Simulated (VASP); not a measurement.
An input for Quantum ESPRESSO's pw.x (written as the equivalent of a VASP run, and not itself run):

```
&CONTROL
  calculation = 'scf'
  pseudo_dir = './pseudo'
  outdir = './out'
  tprnfor = .true.
  tstress = .true.
/
&SYSTEM
  ibrav = 0
  nat = 3
  ntyp = 2
  ecutwfc = 84
  occupations = 'smearing'
  smearing = 'fermi-dirac'
  degauss = 0.000735
  input_dft = 'pbesol'
/
&ELECTRONS
  conv_thr = 7.3e-08
  electron_maxstep = 100
/
ATOMIC_SPECIES
  Mg 24.305 Mg.upf
  Cl 35.450 Cl.upf
CELL_PARAMETERS angstrom
     1.8355560    1.0597590    6.1081820
    -1.8355560    1.0597590    6.1081820
     0.0000000   -2.1195170    6.1081820
ATOMIC_POSITIONS crystal
  Mg   0.0000000  0.0000000  0.0000000
  Cl   0.2581000  0.2581000  0.2581000
  Cl   0.7419000  0.7419000  0.7419000
K_POINTS automatic
  9 9 9 0 0 0
```

Question: Translate this input to VASP (INCAR, KPOINTS, POSCAR, choice of POTCAR).

Answer: This is not unique; one that fits is 
### POSCAR
```
MgCl2
1.0
  1.8355560000   1.0597590000   6.1081820000
 -1.8355560000   1.0597590000   6.1081820000
  0.0000000000  -2.1195170000   6.1081820000
Mg Cl
1 2
direct
  0.0000000000   0.0000000000   0.0000000000
  0.2581000000   0.2581000000   0.2581000000
  0.7419000000   0.7419000000   0.7419000000
```

KPOINTS:
```
Regular mesh
0
G
  9 9 9
0 0 0
```

### INCAR
```
SYSTEM = MgCl2
PREC = Accurate
ENCUT = 300
EDIFF = 1E-6
NELM = 100
ALGO = Normal
LREAL = .FALSE.
LASPH = .TRUE.
ISMEAR = -1
SIGMA = 0.01
GGA = PS
LWAVE = .FALSE.
LCHARG = .FALSE.
ISIF = 2
```

POTCAR, in this order: Mg Cl (PBE.64 set). Program: vasp_std.

Limits of the translation: the potentials are each code's own (VASP's PAW set, PseudoDojo norm-conserving files in pw.x), so ENCUT and ecutwfc are chosen apart and not converted; conv_thr bounds pw.x's estimated SCF error, while EDIFF bounds the energy change between steps.

The structure comes from a computed database's MgCl2 entry (R-3m), a phase known from measurement. The cell was not relaxed at this level.
